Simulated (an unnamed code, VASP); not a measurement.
# Cross-check of PbS between VASP and the unnamed code, part 2 of 2

Wanted: the spread between two codes on one cell, functional and k mesh. The cell is taken from a series of runs on this material, whose earlier steps may have relaxed, scaled, displaced or heated it; both programs get it as it stands.

VASP 6.6.1 and the unnamed code.

So far. Step 2 (VASP: single point, HSE06, spin-orbit coupling): VASP adds spin-orbit coupling inside the spheres on scalar-relativistic partial waves, which describe the 6p1/2 states imperfectly, so such gaps can be off by a tenth of an eV or more.

## 3. The unnamed code: single point, HSE06, spin-orbit coupling

Level of this step: the unnamed code beside VASP: Kohn-Sham DFT, plane waves, HSE06, spin-orbit coupling (unnamed code).

The unnamed code runs on its fully relativistic PAW (standard-fr) files.

The same cell, functional and mesh now go to the unnamed code, which takes its cutoff from its data sets.

Input file input.yaml:

```yaml
crystal:
  lattice:
    - [0.0, 2.968, 2.968]
    - [2.968, 0.0, 2.968]
    - [2.968, 2.968, 0.0]
  atoms:
    - { symbol: Pb, position: [0.0, 0.0, 0.0] }
    - { symbol: S, position: [0.5, 0.5, 0.5] }
hamiltonian:
  xc: hse06
  pseudopotentials: { kind: paw_fr }
kpoints:
  mp_grid: { grid: [8, 8, 8] }
scf:
  occupations: { method: fixed }
  convergence: { dr2_threshold: 1.0e-11 }
magnetization:
  noncollinear: true
  spin_orbit: true
output:
  eigenstates:
    kpoints:
      - [0.504008208, 0.495991792, 0.5]
      - [0.502672139, 0.497327861, 0.5]
      - [0.501336069, 0.498663931, 0.5]
      - [0.5, 0.5, 0.5]
      - [0.498663931, 0.501336069, 0.5]
      - [0.497327861, 0.502672139, 0.5]
      - [0.495991792, 0.504008208, 0.5]
      - [0.493454623, 0.493454623, 0.493454623]
      - [0.495636416, 0.495636416, 0.495636416]
      - [0.497818208, 0.497818208, 0.497818208]
      - [0.5, 0.5, 0.5]
      - [0.502181792, 0.502181792, 0.502181792]
      - [0.504363584, 0.504363584, 0.504363584]
      - [0.506545377, 0.506545377, 0.506545377]
```

Command:

```console
$ dft run input.yaml --threads 4 --pin off --max-ram 8192MiB --backend cpu --events-out ev --progress --plain --runs-dir out
```

Numbers of over 12 decimals in the logs are rounded to 6 here.

The log of the run:

```text
Engine: dft, aarch64-unknown-linux-gnu
Pseudopotentials: kind: paw_fr
Pseudopotential: Pb, paw_fr, valence charge 14, recommended cutoff 420 eV (normal), Pb.paw#standard-fr
Pseudopotential: S, paw_fr, valence charge 6, recommended cutoff 420 eV (normal), S.paw#standard-fr
Functional definition: HSE06
  parameter a = 0.25
  parameter omega = 0.11/bohr
  exchange = pbe_x - a*pbe_x_sr(omega) + a*exact_x_sr(omega)
  correlation = pbe_c
davidson cushion auto → on  (no smearing: the cushion is to keep the highest requested band from converging to the state above it; pin scf.eigensolver.cushion to override)
non-collinear run that drives no moment, with spin-orbit: no starting moment large enough to seed its density (crystal.atoms[].spin), no starting occupations that ask for one, no magnetisation constraint and no magnetic field, so the semilocal B_xc is pinned to zero
Crystal: 2 atoms, lattice volume = 52.290 Å³
Basis set: ecut = 420 eV, 965 PW (Γ)
Bands: 28, of which v1, the nominal top of the filled ones, is band 20 counted from 1 (19 counted from 0)
Symmetry: 48 space group operations + 48 with time reversal
Magnetic group: BNS 225.117 (UNI 1619), of the structure as read, at distance tolerance 3.7e-5 Å
k-points: 29 of 512
Projection manifold: j_resolved (fully-relativistic pseudo-atomic orbitals)
Non-local potential: Pb, projectors of the file, l = 0: 2, l = 1: 4, l = 2: 4, l = 3: 4
Non-local potential: S, projectors of the file, l = 0: 2, l = 1: 4, l = 2: 4
PAW form: soft (Blöchl's): semilocal exchange-correlation on the pseudo side does not see the compensation charge
PAW frozen core: Pb, regenerated for the run's functional, and the local potential with it (the file was generated under x = pbe(κ = 0.804, μ = 0.219515), c = pbe(β = 0.066725))
PAW frozen core: S, regenerated for the run's functional, and the local potential with it (the file was generated under x = pbe(κ = 0.804, μ = 0.219515), c = pbe(β = 0.066725))
PAW one-centre angular grid: Pb, 590 points (default); XC on 160 Gauss nodes
PAW one-centre angular grid: S, 110 points (default); XC on 64 Gauss nodes
Initial density: superposition of atomic densities (chi_scale 0.1, normalization cell, long waves kept (reshape's long-wave potential 0.00 eV rms))
Initial wavefunctions: pseudopotential atomic-orbital guess
Functional: x = pbe(κ = 0.804, μ = 0.219515), c = pbe(β = 0.066725), warm-up for x = pbe(κ = 0.804, μ = 0.219515) + 0.25 (exact − pbe) at short range (hse, ω = 0.207870 Å⁻¹), c = pbe(β = 0.066725); HSE06 as pw.x's `hse` composes it (authors' and Libxc's form: `xc: wpbeh`)
SCF iter   1: F=—  HF=-12848.253221 eV  |F-HF|=—  |Δ(HF+E_count)|=         —  Δρ=2.91e-2  dr2=9.84e-1  dr2_m=0.00e0 (ungated)  ethr=1.00e-1  |M|=0.00e0 ∫|m|=0.00e0 μB  |m|>n=0.0e0 m-floor=0.0e0 τ_xc=0.0e0  β_m=0.30  ⟨swp⟩=5.3  Hψ=3012  notcnv=0
preconditioner: auto → none  [insulator: Δε(μ)=0.326 eV  Ē_g=15.226 eV  n_scr=14 (ndim 8)  ℏωp=23.0 eV  f_vac=0.000]
iter 2 solved again at ethr=3.34e-4 eV; its pass at ethr=4.92e-3 eV (dr2=6.68e-2 eV) is discarded
SCF iter   2: F=—  HF=-12848.034063 eV  |F-HF|=—  |Δ(HF+E_count)|=   2.19e-1  Δρ=1.12e-2  dr2=6.79e-2  dr2_m=0.00e0 (ungated)  ethr=3.34e-4  |M|=0.00e0 ∫|m|=0.00e0 μB  |m|>n=0.0e0 m-floor=0.0e0 τ_xc=0.0e0  β_m=0.34  ⟨swp⟩=3.8  Hψ=4122  notcnv=0  defer=110
SCF iter   3: F=—  HF=-12848.032501 eV  |F-HF|=—  |Δ(HF+E_count)|=   1.56e-3  Δρ=6.77e-3  dr2=1.84e-2  dr2_m=0.00e0 (ungated)  ethr=3.34e-4  |M|=0.00e0 ∫|m|=0.00e0 μB  |m|>n=0.0e0 m-floor=0.0e0 τ_xc=0.0e0  β_m=0.58  ⟨swp⟩=2.6  Hψ=1864  notcnv=0  defer=12
SCF iter   4: F=—  HF=-12848.036081 eV  |F-HF|=—  |Δ(HF+E_count)|=   3.58e-3  Δρ=6.04e-4  dr2=1.48e-4  dr2_m=0.00e0 (ungated)  ethr=9.18e-5  |M|=0.00e0 ∫|m|=0.00e0 μB  |m|>n=0.0e0 m-floor=0.0e0 τ_xc=0.0e0  β_m=0.60  ⟨swp⟩=3.4  Hψ=1966  notcnv=0  defer=16
SCF iter   5: F=—  HF=-12848.036279 eV  |F-HF|=—  |Δ(HF+E_count)|=   1.98e-4  Δρ=1.92e-4  dr2=9.16e-6  dr2_m=0.00e0 (ungated)  ethr=7.40e-7  |M|=0.00e0 ∫|m|=0.00e0 μB  |m|>n=0.0e0 m-floor=0.0e0 τ_xc=0.0e0  β_m=0.78  ⟨swp⟩=5.2  Hψ=3258  notcnv=0  defer=8
SCF iter   6: F=-12848.036283 eV  HF=-12848.036284 eV  |F-HF|=3.56e-7  |Δ(HF+E_count)|=   4.61e-6  Δρ=2.67e-5  dr2=4.81e-7  dr2_m=0.00e0 (ungated)  ethr=4.58e-8  |M|=0.00e0 ∫|m|=0.00e0 μB  |m|>n=0.0e0 m-floor=0.0e0 τ_xc=0.0e0  ⟨swp⟩=4.1  Hψ=2400  notcnv=0  defer=6
SCF 1 stopped early in 6 iterations: F = -12848.036283 eV  dr2 = 4.81e-7
  greatest PAW one-centre occupation: 0.980 electrons in one spin orbital (limit 2), on the Pb atom at site 0 (counted from 0), in its partial waves of l = 2
Projection manifold: j_resolved (fully-relativistic pseudo-atomic orbitals)
Initial density: handed on by an earlier stage of this run
Initial wavefunctions: those handed on with the density
Functional: x = pbe(κ = 0.804, μ = 0.219515) + 0.25 (exact − pbe) at short range (hse, ω = 0.207870 Å⁻¹), c = pbe(β = 0.066725); HSE06 as pw.x's `hse` composes it (authors' and Libxc's form: `xc: wpbeh`)
Exchange kernel: α = 0.2500, screened, ω = 0.2079 Å⁻¹, Wigner–Seitz truncation, v(0) = 1046.9319 eV·Å³, q-mesh 8×8×8, nearest image of the exchange supercell L = 33.58 Å, pair-density grid 18×18×18, without the augmentation charges, whose exchange is taken in its separable form by FFT convolution over the k-point mesh (sized by the pseudopotential files, 24×24×24 at the most), smooth part of the exact exchange by density-matrix convolution
Frozen-core exchange: fock
SCF iter   1: F=—  HF=-12824.114153 eV  |F-HF|=—  |Δ(HF+E_count)|=         —  Δρ=5.48e-3  dr2=1.48e-2  dr2_m=0.00e0 (ungated)  ethr=2.40e-8  |M|=0.00e0 ∫|m|=0.00e0 μB  |m|>n=0.0e0 m-floor=0.0e0 τ_xc=0.0e0  β_m=0.30  ⟨swp⟩=9.8  Hψ=6498  notcnv=0
preconditioner: auto → none  [insulator: Δε(μ)=0.259 eV  Ē_g=17.214 eV  n_scr=14 (ndim 8)  ℏωp=23.0 eV  f_vac=0.000]
SCF iter   2: F=—  HF=-12824.108881 eV  |F-HF|=—  |Δ(HF+E_count)|=   5.27e-3  Δρ=1.08e-3  dr2=1.37e-3  dr2_m=0.00e0 (ungated)  ethr=2.40e-8  |M|=0.00e0 ∫|m|=0.00e0 μB  |m|>n=0.0e0 m-floor=0.0e0 τ_xc=0.0e0  β_m=0.50  ⟨swp⟩=6.2  Hψ=4086  notcnv=0  defer=142
SCF iter   3: F=—  HF=-12824.114869 eV  |F-HF|=—  |Δ(HF+E_count)|=   5.99e-3  Δρ=9.47e-4  dr2=4.95e-4  dr2_m=0.00e0 (ungated)  ethr=2.40e-8  |M|=0.00e0 ∫|m|=0.00e0 μB  |m|>n=0.0e0 m-floor=0.0e0 τ_xc=0.0e0  β_m=0.50  ⟨swp⟩=6.4  Hψ=4042  notcnv=0  defer=2
SCF iter   4: F=—  HF=-12824.114744 eV  |F-HF|=—  |Δ(HF+E_count)|=   1.25e-4  Δρ=2.41e-4  dr2=3.44e-5  dr2_m=0.00e0 (ungated)  ethr=2.40e-8  |M|=0.00e0 ∫|m|=0.00e0 μB  |m|>n=0.0e0 m-floor=0.0e0 τ_xc=0.0e0  β_m=0.67  ⟨swp⟩=4.8  Hψ=3222  notcnv=0
SCF iter   5: F=—  HF=-12824.114839 eV  |F-HF|=—  |Δ(HF+E_count)|=   9.55e-5  Δρ=9.39e-5  dr2=8.19e-6  dr2_m=0.00e0 (ungated)  ethr=2.40e-8  |M|=0.00e0 ∫|m|=0.00e0 μB  |m|>n=0.0e0 m-floor=0.0e0 τ_xc=0.0e0  β_m=0.67  ⟨swp⟩=4.2  Hψ=3002  notcnv=0
SCF iter   6: F=-12824.114837 eV  HF=-12824.114837 eV  |F-HF|=3.36e-8  |Δ(HF+E_count)|=   1.64e-6  Δρ=1.69e-5  dr2=1.65e-6  dr2_m=0.00e0 (ungated)  ethr=2.40e-8  |M|=0.00e0 ∫|m|=0.00e0 μB  |m|>n=0.0e0 m-floor=0.0e0 τ_xc=0.0e0  ⟨swp⟩=3.0  Hψ=2006  notcnv=0
SCF 2 stopped early in 6 iterations: F = -12824.114837 eV  dr2 = 1.65e-6
  greatest PAW one-centre occupation: 0.981 electrons in one spin orbital (limit 2), on the Pb atom at site 0 (counted from 0), in its partial waves of l = 2
hybrid outer 1: dexx = +6.641e-3 eV, tail = 1.41e-5 eV
Projection manifold: j_resolved (fully-relativistic pseudo-atomic orbitals)
Exchange kernel: α = 0.2500, screened, ω = 0.2079 Å⁻¹, Wigner–Seitz truncation, v(0) = 1046.9319 eV·Å³, q-mesh 8×8×8, nearest image of the exchange supercell L = 33.58 Å, pair-density grid 18×18×18, without the augmentation charges, whose exchange is taken in its separable form by FFT convolution over the k-point mesh (sized by the pseudopotential files, 24×24×24 at the most), smooth part of the exact exchange by density-matrix convolution
Frozen-core exchange: fock
SCF iter   1: F=—  HF=-12824.114723 eV  |F-HF|=—  |Δ(HF+E_count)|=         —  Δρ=2.25e-5  dr2=2.87e-7  dr2_m=0.00e0 (ungated)  ethr=3.53e-7  |M|=0.00e0 ∫|m|=0.00e0 μB  |m|>n=0.0e0 m-floor=0.0e0 τ_xc=0.0e0  β_m=0.30  ⟨swp⟩=2.6  Hψ=1840  notcnv=0
preconditioner: auto → none  [insulator: Δε(μ)=0.292 eV  Ē_g=17.202 eV  n_scr=14 (ndim 8)  ℏωp=23.0 eV  f_vac=0.000]
iter 2 solved again at ethr=8.09e-11 eV; its pass at ethr=1.34e-9 eV (dr2=1.62e-8 eV) is discarded
SCF iter   2: F=—  HF=-12824.114723 eV  |F-HF|=—  |Δ(HF+E_count)|=   2.13e-7  Δρ=8.94e-6  dr2=3.55e-8  dr2_m=0.00e0 (ungated)  ethr=8.09e-11  |M|=0.00e0 ∫|m|=0.00e0 μB  |m|>n=0.0e0 m-floor=0.0e0 τ_xc=0.0e0  β_m=0.59  ⟨swp⟩=2.0  Hψ=4966  notcnv=0
SCF iter   3: F=—  HF=-12824.114723 eV  |F-HF|=—  |Δ(HF+E_count)|=   1.01e-7  Δρ=4.38e-6  dr2=1.36e-8  dr2_m=0.00e0 (ungated)  ethr=8.09e-11  |M|=0.00e0 ∫|m|=0.00e0 μB  |m|>n=0.0e0 m-floor=0.0e0 τ_xc=0.0e0  β_m=0.59  ⟨swp⟩=5.0  Hψ=3178  notcnv=0  defer=2
SCF iter   4: F=—  HF=-12824.114723 eV  |F-HF|=—  |Δ(HF+E_count)|=   2.60e-9  Δρ=1.61e-6  dr2=1.62e-9  dr2_m=0.00e0 (ungated)  ethr=5.59e-11  |M|=0.00e0 ∫|m|=0.00e0 μB  |m|>n=0.0e0 m-floor=0.0e0 τ_xc=0.0e0  β_m=0.55  ⟨swp⟩=3.0  Hψ=1944  notcnv=0  defer=2
SCF iter   5: F=—  HF=-12824.114723 eV  |F-HF|=—  |Δ(HF+E_count)|=  9.57e-10  Δρ=7.10e-7  dr2=4.67e-10  dr2_m=0.00e0 (ungated)  ethr=6.57e-12  |M|=0.00e0 ∫|m|=0.00e0 μB  |m|>n=0.0e0 m-floor=0.0e0 τ_xc=0.0e0  β_m=0.55  ⟨swp⟩=4.4  Hψ=2538  notcnv=0  defer=4
SCF iter   6: F=-12824.114723 eV  HF=-12824.114723 eV  |F-HF|=3.64e-12  |Δ(HF+E_count)|=  9.46e-11  Δρ=1.36e-7  dr2=6.65e-12  dr2_m=0.00e0 (ungated)  ethr=1.93e-12  |M|=0.00e0 ∫|m|=0.00e0 μB  |m|>n=0.0e0 m-floor=0.0e0 τ_xc=0.0e0  ⟨swp⟩=3.1  Hψ=2013  notcnv=0  defer=2
SCF 3 converged in 6 iterations: F = -12824.114723 eV  dr2 = 6.65e-12
hybrid outer 2: dexx = +9.047e-8 eV, tail = 3.18e-9 eV, Δε = 3.51e-3 eV (about 7.39e-5 eV left of the loop's levels)
NSCF: frozen V_eff on 14 k-points
hybrid SCF converged: 2 outer / 12 inner (+6 warm-up), last move |dexx| = 9.05e-8 eV, tail = 3.18e-9 eV
Magnetization: |M| = 0.0000 μB,  M = (+0.0000, +0.0000, +0.0000) μB
Absolute magnetization: 0.0000 μB (∫|m|)
  site 0: m = (+0.0000, +0.0000, +0.0000) μB, |m| = 0.0000 μB  (R = 1.22 Å)
  site 1: m = (+0.0000, +0.0000, +0.0000) μB, |m| = 0.0000 μB  (R = 1.22 Å)
Free energy (F): -12824.114723 eV
Frozen-core exchange: fock
Harris-Foulkes:  -12824.114723 eV  (|F-HF|=3.64e-12)
Internal energy: -12824.114723 eV  (E = F + TS)
E sigma→0 (E₀):  -12824.114723 eV
Fermi energy:    8.137550 eV
--- Per-component energies (eV) ---
  E_band       = -85.005503
  E_kinetic    = 393.282521
  E_local      = -1222.734973  (includes V_loc(G=0)·N_el)
  E_nonlocal   = 378.845125
  E_hartree    = 477.013895
  E_xc         = -254.142458
  E_vxc        = -176.588735  (∫ρ·V_xc dr)
  E_exx        = -42.491032  (= α·E_x^exact, valence–valence)
  E_paw        = -11041.916667  (= ΣΔE_a)
  E_vpaw       = -326.855396  (= ΣTr[D̂ρ^β])
  E_aug_tail   = 0.000053  (compensation charges beyond the density's cutoff)
  E_ewald      = -1512.209148
  E_core_change = 0.237962  (= ΣΔE_core)
  E_smearing   = -0.000000  (= −TS)
  E_closure    = -0.000000  (closes the sum)
  Σ components = -12824.114723   (vs F -12824.114723, Δ=0.00e0)
--- Band table (eV; the first three rows and the last of 29) ---
  k-point 0: bands = [... 16 lower, 5.6464, 5.6464, 5.6464, 5.6464, 12.3150, 12.3150, 14.9011, 14.9011, ... 4 higher]
  k-point 1: bands = [... 16 lower, 5.6833, 5.6833, 6.0124, 6.0124, 11.6039, 11.6039, 13.4603, 13.4603, ... 4 higher]
  k-point 2: bands = [... 16 lower, 5.7863, 5.7863, 6.8028, 6.8028, 10.3046, 10.3046, 11.8018, 11.8018, ... 4 higher]
  k-point 28: bands = [... 16 lower, 3.2264, 3.2264, 6.8793, 6.8793, 10.5747, 10.5747, 13.3751, 13.3751, ... 4 higher]
```

Run time: 9.3 min. Hardware: 4 threads of Arm Neoverse V2, shared host; peak memory 5 GiB.

In the SCF lines HF is the Harris–Foulkes energy and dr2 the Hartree energy of the density residual, in eV; the loop may stop once dr2 is under the threshold and the program's other checks hold. Hψ counts applications of the Hamiltonian.

## 4. Differences

Known differences besides the potentials themselves: spin-orbit coupling enters by fully relativistic files in the unnamed code and inside the spheres in VASP; exact exchange at q = 0 is treated differently, which shows on coarse meshes; VASP keeps PBE cores, the unnamed code makes them for the functional; fixed occupations in the unnamed code, narrow Gaussian smearing in VASP; the cutoff is 420 eV in the unnamed code and 400 eV in VASP; VASP takes a coarser grid for exact exchange (PRECFOCK = Fast). Total energies have different zeros and are not compared.

Both answers:

| quantity | unnamed code | VASP | difference |
| --- | --- | --- | --- |
| gap on the k mesh (eV) | 0.292 | 0.435 | -0.143 |

A gap on the mesh is an upper bound, since the band edges may lie between its points.

## 5. What came out

```
difference in gap on the k mesh (single point, HSE06, spin-orbit coupling) : -0.14 eV
```

The difference in gap on the k mesh is -0.14 eV (single point, HSE06, spin-orbit coupling), beyond the 0.08 eV picked in this series as the mark of a large difference. What causes the difference of the single point, HSE06, spin-orbit coupling pair stays open here. How closely two codes agree says nothing of how well the functional describes the real material.

[Lines on the potential files, build, host, timing and source positions are cut from VASP's logs without a mark.]

[Logs are printed without paths, hosts, clocks, repeated set-up lines and the standing remarks that a program may print on its own settings, such as how far it seeks lower states.]

[Hosts, paths, dates, database ids (printed as entryN), source tags and the programs' standing remarks are cut or masked in the printed files.]

[VASP runs that did not converge can be left out without a line of their own.]
